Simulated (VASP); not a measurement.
# GeAu2 (P-3m1) in VASP: further runs

The runs below take GeAu2 through relaxation of cell and atoms, with PBE, PBEsol.

Program: VASP 6.6.1. These are calculated values, not measurements. Logs are shortened: lines on timing, memory, paths and dates and some standing lists are left out, and cuts for length are marked.

## 1. The structure

Symmetry: P-3m1, No. 164, trigonal system. The conventional cell has a = 3.173 Å, b = 3.173 Å, c = 5.802 Å, α = 90.00°, β = 90.00°, γ = 120.00°. Around Ge (site symmetry -3m) lie 6 Au at 2.34 Å. Au (site symmetry 3m) is surrounded by 3 Ge at 2.34 Å.

The cell was built by a generator and needn't be a form met in nature.

## 2. Relaxation of cell and atoms, PBE

The input, INCAR:

```
  PREC = Accurate
  ENCUT = 600
  EDIFF = 1E-7
  ISMEAR = 1
  SIGMA = 0.2
  LREAL = F
  LASPH = T
  NELM = 60
  ALGO = Normal
  ISIF = 3
  LWAVE = F
  LCHARG = F
  GGA = PE
  IBRION = 2
  NSW = 40
  EDIFFG = -0.005
```

The input, KPOINTS:

```
regular mesh
0
Gamma
  10 10 5
```

The input, POSCAR:

```
GeAu2
1.0
    3.1734252800      0.0000000000      0.0000000000
   -1.5867126400      2.7482669100      0.0000000000
    0.0000000000      0.0000000000      5.8020201400
Ge Au
1 2
Direct
    0.0000000000      0.0000000000      0.0000000000
    0.3333333300      0.6666666700      0.2500000000
    0.6666666700      0.3333333300      0.7500000000
```

Potentials or basis: VASP PAW PBE potentials, release 64 (Ge_d, Au).

Launch:

```bash
cat potpaw_PBE.64/Ge_d/POTCAR potpaw_PBE.64/Au/POTCAR > POTCAR
mpirun -np 1 vasp_std > vasp.out
```

OUTCAR:

```text
PREC = Accurate
   ENCUT = 600
   EDIFF = 1E-7
   ISMEAR = 1
   LREAL = F
   LASPH = T
   NELM = 60
   ISIF = 3
   GGA = PE
   IBRION = 2
   NSW = 40
   EDIFFG = -0.005

 ion  position               nearest neighbor table
   1  0.000  0.000  0.000-   2 2.34   3 2.34   3 2.34   2 2.34   3 2.34   2 2.34
   2  0.333  0.667  0.250-   1 2.34   1 2.34   1 2.34   3 3.43   3 3.43   3 3.43   3 3.43   3 3.43
                             3 3.43
   3  0.667  0.333  0.750-   1 2.34   1 2.34   1 2.34   2 3.43   2 3.43   2 3.43   2 3.43   2 3.43
                             2 3.43

  LATTYP: Found a hexagonal cell.
 ALAT       =     3.1734252800
 C/A-ratio  =     1.8283147161

  Lattice vectors:

 A1 = (   3.1734252800,   0.0000000000,   0.0000000000)
 A2 = (  -1.5867126400,   2.7482669100,   0.0000000000)
 A3 = (   0.0000000000,   0.0000000000,   5.8020201400)

Analysis of symmetry for initial positions (statically):
=====================================================================
 Subroutine PRICEL returns:
 Original cell was already a primitive cell.

 Routine SETGRP: Setting up the symmetry group for a
 hexagonal supercell.

 Subroutine GETGRP returns: Found 12 space group operations
 (whereof 12 operations were pure point group operations)
 out of a pool of 24 trial point group operations.

The static configuration has the point symmetry D_3d.

Analysis of symmetry for dynamics (positions and initial velocities):
=====================================================================
 Subroutine PRICEL returns:
 Original cell was already a primitive cell.

 Routine SETGRP: Setting up the symmetry group for a
 hexagonal supercell.

 Subroutine GETGRP returns: Found 12 space group operations
 (whereof 12 operations were pure point group operations)
 out of a pool of 24 trial point group operations.

The dynamic configuration has the point symmetry D_3d.

 Subroutine INISYM returns: Found 12 space group operations
 (whereof 12 operations are pure point group operations),
 and found     1 'primitive' translations

----------------------------------------------------------------------------------------

                                     Primitive cell

  volume of cell :      50.6019

  direct lattice vectors                    reciprocal lattice vectors
     3.173425280  0.000000000  0.000000000     0.315116920  0.181932839  0.000000000
    -1.586712640  2.748266910  0.000000000     0.000000000  0.363865677  0.000000000
     0.000000000  0.000000000  5.802020140     0.000000000  0.000000000  0.172353762

  length of vectors
     3.173425280  3.173425280  5.802020140     0.363865677  0.363865677  0.172353762

  position of ions in fractional coordinates (direct lattice)
     0.000000000  0.000000000  0.000000000
     0.333333330  0.666666670  0.250000000
     0.666666670  0.333333330  0.750000000

  ion indices of the primitive-cell ions
   primitive index   ion index
                 1           1
                 2           2
                 3           3

----------------------------------------------------------------------------------------

 KPOINTS: regular mesh

Automatic generation of k-mesh.
 Grid dimensions read from file:
 generate k-points for:   10   10    5

 Generating k-lattice:

  Cartesian coordinates                     Fractional coordinates (reciprocal lattice)
     0.031511692  0.018193284  0.000000000     0.100000000  0.000000000  0.000000000
     0.000000000  0.036386568  0.000000000     0.000000000  0.100000000  0.000000000
     0.000000000  0.000000000  0.034470752     0.000000000  0.000000000  0.200000000

  Length of vectors
     0.036386568  0.036386568  0.034470752

  Shift w.r.t. Gamma in fractional coordinates (k-lattice)
     0.000000000  0.000000000  0.000000000

 Subroutine IBZKPT returns following result:
 ===========================================

 Found     58 irreducible k-points:

 Following reciprocal coordinates:
            Coordinates               Weight
  0.000000  0.000000  0.000000      1.000000
  0.100000 -0.000000  0.000000      6.000000
  0.200000 -0.000000  0.000000      6.000000
  0.300000  0.000000  0.000000      6.000000
  0.400000 -0.000000  0.000000      6.000000
  0.500000 -0.000000  0.000000      3.000000
[... 16 lines left out ...]
  0.000000  0.400000  0.200000      6.000000
  0.500000 -0.000000  0.200000      6.000000
 [... further k-points ...]
   k-points           NKPTS =     58   k-points in BZ     NKDIM =     58   number of bands    NBANDS=     22
   number of dos      NEDOS =    301   number of ions     NIONS =      3
   total plane-waves  NPLWV =  37632
   dimension x,y,z NGX =    28 NGY =   28 NGZ =   48
   dimension x,y,z NGXF=    56 NGYF=   56 NGZF=   96
   ions per type =               1   2
   NGX,Y,Z   is equivalent  to a cutoff of  14.67, 14.67, 13.75 a.u.
   NGXF,Y,Z  is equivalent  to a cutoff of  29.34, 29.34, 27.51 a.u.
 SYSTEM =  unknown system
[... 59 lines left out ...]

  energy without entropy =       -8.17091583  energy(sigma->0) =       -8.17491834

------------------------ aborting loop because EDIFF is reached ----------------------------------------

  FORCE on cell =-STRESS in cart. coord.  units (eV):
  Direction    XX          YY          ZZ          XY          YZ          ZX
  --------------------------------------------------------------------------------------
  -------------------------------------------------------------------------------------
  Total       14.3497000     14.3497000     14.1273751      0.0000000      0.0000000      0.0000000
  in kB      454.3462892    454.3462894    447.3069453      0.0000000      0.0000000      0.0000000
  external PRESSURE =     451.9998413 kB  Pullay stress =       0.0000000 kB
[... 22 lines left out ...]
  energy  without entropy=       -8.1709158267  energy(sigma->0) =       -8.17491834

--------------------------------------- Ionic step        2  -------------------------------------------

 number of electron      36.0000025 magnetization

 E-fermi :   2.4041     XC(G=0):  -9.0997

 val. band max:        2.3619257464   @ k =   0.1000  -0.0000   0.4000
 cond. band min:       2.5163419767   @ k =   0.4000   0.2000   0.4000
 fundamental gap:      0.1544162303
 Fermi energy:         2.4041461793

 k-point     1 :       0.0000    0.0000    0.0000
  band No.  band energies     occupation
      1     -22.6373      2.00000
      2     -22.6373      2.00000
      3     -22.6104      2.00000
      4     -22.6104      2.00000
      5     -22.6059      2.00000
      6      -6.4194      2.00000
[... 574 lines left out ...]
      6      -5.1341      2.00000
[... 14 lines left out ...]
     21       4.3236     -0.00000
     22       5.5541     -0.00000

 [... further k-points ...]

------------------------ aborting loop because EDIFF is reached ----------------------------------------

  FORCE on cell =-STRESS in cart. coord.  units (eV):
  Direction    XX          YY          ZZ          XY          YZ          ZX
  --------------------------------------------------------------------------------------
  -------------------------------------------------------------------------------------
  Total       -5.3217802     -5.3217802     -7.8407605      0.0000000      0.0000000      0.0000000
  in kB      -90.6460218    -90.6460218   -133.5518813      0.0000000      0.0000000      0.0000000
  external PRESSURE =    -104.9479750 kB  Pullay stress =       0.0000000 kB
[... 55 lines left out ...]
  FREE ENERGIE OF THE ION-ELECTRON SYSTEM (eV)
  ---------------------------------------------------
  free  energy   TOTEN  =       -10.2745070200 eV

  energy  without entropy=      -10.2725026508  energy(sigma->0) =      -10.27383890

[... ionic steps 4 to 22 ...]

--------------------------------------- Ionic step       23  -------------------------------------------

 number of electron      36.0000016 magnetization

------------------------ aborting loop because EDIFF is reached ----------------------------------------

  FORCE on cell =-STRESS in cart. coord.  units (eV):
  Direction    XX          YY          ZZ          XY          YZ          ZX
  --------------------------------------------------------------------------------------
  -------------------------------------------------------------------------------------
  Total        0.0002242      0.0002242      0.0103795      0.0000000      0.0000000      0.0000000
  in kB        0.0061036      0.0061036      0.2825169      0.0000000      0.0000000      0.0000000
  external PRESSURE =       0.0982414 kB  Pullay stress =       0.0000000 kB
[... 59 lines left out ...]
  energy  without entropy=      -10.8294389662  energy(sigma->0) =      -10.82856785

--------------------------------------- Ionic step       25  -------------------------------------------

 number of electron      36.0000016 magnetization

 Free energy of the ion-electron system (eV)
  ---------------------------------------------------
  ext. energy  EPLUGINS =         0.00000000
  ---------------------------------------------------
  free energy    TOTEN  =       -10.82813409 eV

  energy without entropy =      -10.82943032  energy(sigma->0) =      -10.82856616

 E-fermi :   7.1051     XC(G=0): -11.5282

 val. band max:        6.9882089206   @ k =   0.4000   0.1000   0.0000
 cond. band min:       7.1309737946   @ k =  -0.1000   0.3000   0.4000
 fundamental gap:      0.1427648740
 Fermi energy:         7.1050916598

 k-point     1 :       0.0000    0.0000    0.0000
  band No.  band energies     occupation
      1     -17.6460      2.00000
      2     -17.6460      2.00000
      3     -17.6136      2.00000
      4     -17.6136      2.00000
      5     -17.6062      2.00000
      6      -3.9437      2.00000
[... 574 lines left out ...]
      6      -1.6386      2.00000
[... 14 lines left out ...]
     21      10.3441     -0.00000
     22      11.9281      0.00000

 [... further k-points ...]

------------------------ aborting loop because EDIFF is reached ----------------------------------------

  FORCE on cell =-STRESS in cart. coord.  units (eV):
  Direction    XX          YY          ZZ          XY          YZ          ZX
  --------------------------------------------------------------------------------------
  -------------------------------------------------------------------------------------
  Total       -0.0050934     -0.0050934     -0.0021050      0.0000000      0.0000000      0.0000000
  in kB       -0.1386102     -0.1386102     -0.0572835      0.0000000      0.0000000      0.0000000
  external PRESSURE =      -0.1115013 kB  Pullay stress =       0.0000000 kB
[... 18 lines left out ...]
  FREE ENERGIE OF THE ION-ELECTRON SYSTEM (eV)
  ---------------------------------------------------
  free  energy   TOTEN  =       -10.8281340857 eV

  energy  without entropy=      -10.8294303232  energy(sigma->0) =      -10.82856616

 reached required accuracy - stopping structural energy minimisation
```

Run time: 20 min. Hardware: 1 thread of Intel Xeon Platinum 8259CL at 2.50GHz (Skylake/Cascade Lake), shared host; peak memory 0.25 GiB.

Results:

- Free energy: -10.8281 eV
- Relaxed volume: 19.62 Å³/atom
- Relaxed cell: a = 3.511 Å, b = 3.511 Å, c = 5.516 Å, α = 90.00°, β = 90.00°, γ = 120.00°
- Space group after relaxing (to 0.05 Å): P-3m1 (No. 164)
- Energy gained by relaxing: 883.7 meV/atom
- Ionic steps: 25
- Pressure after relaxing: 0.0 GPa
- Band gap on the k mesh: none (metal or under the smearing width)

The path:
```csv
step,energy change (eV),largest force (eV/Å),pressure (GPa),volume (Å³)
1,0.0000,5.7591,45.20,50.60
2,-0.4309,0.8009,-10.49,94.06
3,-2.0976,0.5455,-4.44,66.93
4,-2.1168,0.7048,-3.21,65.70
5,-2.1229,0.8973,-1.68,64.40
6,-2.1230,0.8510,-2.06,64.70
7,-2.2333,0.9369,-1.79,63.09
8,-2.5263,0.9403,1.30,58.34
9,-1.4328,3.3596,35.55,49.06
10,-2.4963,1.1206,3.66,57.28
11,-2.4355,0.1513,12.98,53.14
12,-2.5217,0.9690,6.15,55.82
13,-2.5222,0.8230,7.59,55.10
14,-2.5591,0.5342,7.01,55.28
15,-2.5857,0.1858,6.42,55.67
16,-2.5871,0.0505,6.43,55.60
17,-2.6204,0.0014,4.29,56.55
18,-2.6496,0.0877,-0.61,59.25
19,-2.6506,0.0787,0.00,58.85
20,-2.6506,0.0771,0.13,58.79
21,-2.6507,0.0679,0.12,58.79
22,-2.6510,0.0399,0.08,58.82
23,-2.6512,0.0167,0.01,58.86
24,-2.6512,0.0007,0.04,58.85
25,-2.6512,0.0002,-0.01,58.87
```

Final structure:
```xyz
3
Lattice="3.5107 0.0000 0.0000 -1.7553 3.0404 0.0000 0.0000 0.0000 5.5158" Properties=species:S:1:pos:R:3 pbc="T T T"
Ge    0.0000    0.0000    0.0000
Au    0.0000    2.0269    1.7571
Au    1.7553    1.0135    3.7587
```

Caveat: the volume moved by over 15 % at a fixed basis, so the end points are rough.

## 3. Relaxation of cell and atoms, PBEsol

The input, INCAR:

```
  PREC = Accurate
  ENCUT = 600
  EDIFF = 1E-6
  ISMEAR = 1
  SIGMA = 0.2
  LREAL = F
  LASPH = T
  NELM = 60
  ALGO = Fast
  ISIF = 3
  LWAVE = F
  LCHARG = F
  GGA = PS
  IBRION = 2
  NSW = 40
  EDIFFG = -0.01
```

The input, KPOINTS:

```
Automatic mesh
0
Gamma
  10 10 5
```

POSCAR is that of step 2.

Potentials or basis: VASP PAW PBE potentials, release 64 (Ge_d, Au).

Launch:

```bash
cat potpaw_PBE.64/Ge_d/POTCAR potpaw_PBE.64/Au/POTCAR > POTCAR
mpirun -np 1 vasp_std > vasp.out
```

Wall time 25 min (1 thread of Intel Xeon Platinum 8259CL at 2.50GHz (Skylake/Cascade Lake), shared host); peak memory 0.26 GiB.

The run converged. Its results:

```
Free energy                            : -12.6271 eV
Relaxed volume                         : 18.29 Å³/atom
Relaxed cell                           : a = 3.366 Å, b = 3.366 Å, c = 5.593 Å, α = 90.00°, β = 90.00°, γ = 120.00°
Space group after relaxing (to 0.05 Å) : P-3m1 (No. 164)
Energy gained by relaxing              : 753.6 meV/atom
Ionic steps                            : 24
Pressure after relaxing                : 0.0 GPa
Largest force after relaxing           : 0.004 eV/Å
Band gap on the k mesh                 : none (metal or under the smearing width)
```

Forces in eV/Å, atoms in the order of the input:
```
Ge   0.000  0.000  0.000
Au   0.000  0.000  0.004
Au   0.000  0.000 -0.004
```

Stress tensor (GPa, compression positive):
```
-0.08  0.00  0.00
 0.00 -0.08  0.00
 0.00  0.00  0.04
```

The path:
```
step  energy change (eV)  largest force (eV/Å)  pressure (GPa)  volume (Å³)
   1              0.0000                5.3514           37.55        50.60
   2              0.1127                0.6941          -13.59        85.43
   3             -1.5456                0.8195           -5.46        63.35
   4             -1.5624                1.0046           -4.00        62.28
   5             -1.5660                1.1656           -2.75        61.43
   6             -1.7412                1.2698           -2.53        59.37
   7             -2.1649                1.0075            3.56        53.39
   8              2.2675               11.9014           95.99        42.38
   9             -2.0460                1.5071            6.00        53.04
  10             -1.6917                0.9650           26.93        47.57
  11             -2.0541                1.4308            8.48        52.00
  12             -2.0562                1.0518           12.15        50.68
  13             -2.0937                0.6805           11.75        50.69
  14             -2.1163                0.0720           11.75        50.72
  15             -2.1702                0.0951            8.84        51.53
  16             -2.2541                0.1317            1.87        54.02
  17             -2.2591                0.1375            0.28        54.74
  18             -2.2592                0.1383            0.09        54.86
  19             -2.2592                0.1386           -0.14        54.94
  20             -2.2595                0.1207           -0.18        54.94
  21             -2.2601                0.0794           -0.20        54.95
  22             -2.2608                0.0049           -0.19        54.96
  23             -2.2608                0.0040           -0.21        54.96
  24             -2.2609                0.0044           -0.04        54.87
```

Final structure:
```
Ge Au
1.0
     3.36588    0.00000    0.00000
    -1.68294    2.91494    0.00000
     0.00000    0.00000    5.59266
Ge Au
1 2
Direct
  0.00000 0.00000 0.00000
  0.33333 0.66667 0.31979
  0.66667 0.33333 0.68021
```

Levels at points of the mesh, in eV from the Fermi level:
```
           k point  band 15  band 16  band 17  band 18  band 19  band 20  band 21  band 22
(0.00, 0.00, 0.00)    -3.53    -3.51    -3.41    -3.41     5.41     5.41     8.66     9.78
(0.50, 0.00, 0.00)    -2.96    -2.70    -2.18    -0.58     1.48     2.05     2.41     3.05
```

Caveat: the PAW data sets were made with another functional, which shifts forces and pressure a little. Spin-orbit coupling is left out, which matters for the levels of Au.

## 4. The reference run

An earlier run on the cell as given: functional PBE; potentials or basis VASP PAW PBE potentials, release 64 (Ge_d, Au); cutoff 520 eV; k mesh 10 × 10 × 5; occupations fermi-dirac, width 0.05 eV; no spin polarisation.

* Pressure: 45.1 GPa
* Largest force: 5.758 eV/Å
* Band gap on the k mesh: none (metal or under the smearing width)

## 5. Overview

```tsv
task	level	cell	cutoff (eV)	smearing	gap on the mesh (eV)	pressure (GPa)	relaxed volume (Å³/atom)
relaxation of cell and atoms	PBE	relaxed	600	methfessel-paxton 0.2 eV	none	0.0	19.62
relaxation of cell and atoms	PBEsol	relaxed	600	methfessel-paxton 0.2 eV	none	0.0	18.29
single point	PBE	as given	520	fermi-dirac 0.05 eV	none	45.1	-
```

Alike in all rows: potentials or basis VASP PAW PBE potentials, release 64 (Ge_d, Au); no spin polarisation; k mesh 10 × 10 × 5.

Caveats: the volume moved by over 15 % at a fixed basis, so the end points are rough (some runs); the PAW data sets were made with another functional, which shifts forces and pressure a little (some runs); the pressure on the cell as given is tens of GPa (some runs); forces of over 1 eV/Å show positions far from the minimum, so gaps and moduli don't describe the material at rest (some runs).

Absolute energies hang on the potentials; compare differences alone.
